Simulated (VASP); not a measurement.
ZrS2 (1T layered) relaxed at rising pressure, in one space group throughout; other phases were not tried. The pressures are those reached. Level of theory: LDA (Ceperley-Alder, Perdew-Zunger), VASP's LDA PAW potentials (set 64) (plane waves; VASP).

```json
[
 {"P (GPa)": "0.03", "V (Å³/atom)": "21.059", "k-mesh": "7×7×4"},
 {"P (GPa)": "4.98", "V (Å³/atom)": "19.192", "k-mesh": "10×10×6"},
 {"P (GPa)": "10.09", "V (Å³/atom)": "18.083", "k-mesh": "10×10×6"},
 {"P (GPa)": "19.91", "V (Å³/atom)": "16.591", "k-mesh": "11×11×6"},
 {"P (GPa)": "30.01", "V (Å³/atom)": "15.416", "k-mesh": "11×11×6"}
]
```

A change of mesh leaves a small step in the series.

Q: Fit an equation of state and predict the volume at 44.98 GPa.

A: Least squares on the third-order Birch-Murnaghan form, P = (3B0/2)(y⁷ − y⁵)[1 + (3/4)(B′ − 4)(y² − 1)] with y = (V0/V)^(1/3), gives V0 = 20.977 Å³/atom, B0 = 49 GPa and B′ = 4.4, and so 14.265 Å³/atom. The run gave 14.086 Å³/atom, -1.3 % from the fit.

Pressures at which the relaxation failed are left out.

The compound is ZrS2 in the 1T layered structure.
